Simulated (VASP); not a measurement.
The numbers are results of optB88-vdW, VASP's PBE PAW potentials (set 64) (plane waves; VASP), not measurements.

The input files of a VASP run:

KPOINTS:
```
k-points along high-symmetry lines
8
Line-mode
Reciprocal
  0.000000   0.000000   0.000000 ! GAMMA
 -0.500000   0.500000   0.000000 ! Y

 -0.500000   0.500000   0.000000 ! Y
 -0.274939   0.725061   0.000000 ! C_0

  0.274939   0.274939   0.000000 ! SIGMA_0
  0.000000   0.000000   0.000000 ! GAMMA

  0.000000   0.000000   0.000000 ! GAMMA
  0.000000   0.000000   0.500000 ! Z

  0.000000   0.000000   0.500000 ! Z
  0.274939   0.274939   0.500000 ! A_0

 -0.274939   0.725061   0.500000 ! E_0
 -0.500000   0.500000   0.500000 ! T

 -0.500000   0.500000   0.500000 ! T
 -0.500000   0.500000   0.000000 ! Y

  0.000000   0.000000   0.000000 ! GAMMA
  0.000000   0.500000   0.000000 ! S

  0.000000   0.500000   0.000000 ! S
  0.000000   0.500000   0.500000 ! R

  0.000000   0.500000   0.500000 ! R
  0.000000   0.000000   0.500000 ! Z

  0.000000   0.000000   0.500000 ! Z
 -0.500000   0.500000   0.500000 ! T
```

**INCAR**
```
SYSTEM = P
PREC = Accurate
ENCUT = 520
EDIFF = 1E-7
NELM = 100
ALGO = Normal
LREAL = .FALSE.
LASPH = .TRUE.
ISMEAR = 0
SIGMA = 0.05
GGA = BO
PARAM1 = 0.1833333333
PARAM2 = 0.22
LUSE_VDW = .TRUE.
AGGAC = 0.0
LWAVE = .FALSE.
LCHARG = .FALSE.
LORBIT = 11
ICHARG = 11
```

**POSCAR**
```
P
1
    1.6682672295    -5.3470460932     0.0000000000
    1.6682672295     5.3470460932     0.0000000000
    0.0000000000     0.0000000000     4.4666880076
P
4
Direct
  0.1009051170   0.8990948830   0.9179697005
  0.3990948830   0.6009051170   0.4179697005
  0.6009051170   0.3990948830   0.5820302995
  0.8990948830   0.1009051170   0.0820302995
```

POTCAR, in this order: P (PBE.64 set). Program: vasp_std. Read from the step before: CHGCAR.

The run wrote:

OSZICAR:
```
       N       E                     dE             d eps       ncg     rms          rms(c)
DAV:   1     0.738025999314E+02    0.73803E+02   -0.83418E+03  2464   0.120E+03
DAV:   2    -0.922354334657E+01   -0.83026E+02   -0.80508E+02  3284   0.175E+02
DAV:   3    -0.137210664607E+02   -0.44975E+01   -0.44443E+01  3334   0.434E+01
DAV:   4    -0.137899645156E+02   -0.68898E-01   -0.68796E-01  3192   0.619E+00
DAV:   5    -0.137914199981E+02   -0.14555E-02   -0.14548E-02  3400   0.802E-01
DAV:   6    -0.137914704935E+02   -0.50495E-04   -0.50494E-04  3258   0.129E-01
DAV:   7    -0.137914715393E+02   -0.10459E-05   -0.10460E-05  3396   0.178E-02
DAV:   8    -0.137914715861E+02   -0.46792E-07   -0.46905E-07  2756   0.324E-03
   1 F= -.13791472E+02 E0= -.13790863E+02  d E =-.121737E-02
```

OUTCAR:
```
 val. band max:        6.0709875448   @ k =  -0.4678   0.5322   0.0000

 cond. band min:       6.1420943391   @ k =  -0.5000   0.5000   0.0000



 k-point     1 :       0.0000    0.0000    0.0000
  band No.  band energies     occupation
      1      -9.4892      2.00000
      2      -6.6831      2.00000
      3      -3.5002      2.00000
      4      -0.6573      2.00000
      5       1.0873      2.00000
      6       1.3014      2.00000
      7       2.1409      2.00000
      8       3.2205      2.00000
      9       3.5222      2.00000
     10       4.6818      2.00000
     11       6.7460      0.00000
     12       7.3150      0.00000
     13       7.9966      0.00000
     14       8.9457      0.00000

 k-point     2 :      -0.0714    0.0714    0.0000
  band No.  band energies     occupation
      1      -9.4804      2.00000
      2      -6.7066      2.00000
      3      -3.4946      2.00000
      4      -0.6278      2.00000
      5       1.0465      2.00000
      6       1.3009      2.00000
      7       2.1320      2.00000
      8       3.2235      2.00000
      9       3.5359      2.00000
     10       4.7523      2.00000
     11       6.7799      0.00000
     12       7.2887      0.00000
     13       8.0207      0.00000
     14       8.9360      0.00000

 k-point     3 :      -0.1429    0.1429    0.0000
  band No.  band energies     occupation
      1      -9.4551      2.00000
      2      -6.7723      2.00000
      3      -3.4788      2.00000
      4      -0.5427      2.00000
      5       0.9375      2.00000
      6       1.2856      2.00000
      7       2.1079      2.00000
      8       3.2557      2.00000
      9       3.5734      2.00000
     10       4.9479      2.00000
     11       6.8525      0.00000
     12       7.2239      0.00000
     13       8.0788      0.00000
     14       8.9095      0.00000

 k-point     4 :      -0.2143    0.2143    0.0000
  band No.  band energies     occupation
      1      -9.4170      2.00000
...
```

The density is held fixed in this step, so its total energy and stress have no physical meaning. The printed "val. band max" and "cond. band min" don't give a band gap: both lie in band 11, which the smearing fills partly near Y. At this level the run finds no gap, though real black phosphorus is a semiconductor.

The compound is P in the black structure. It was relaxed first.
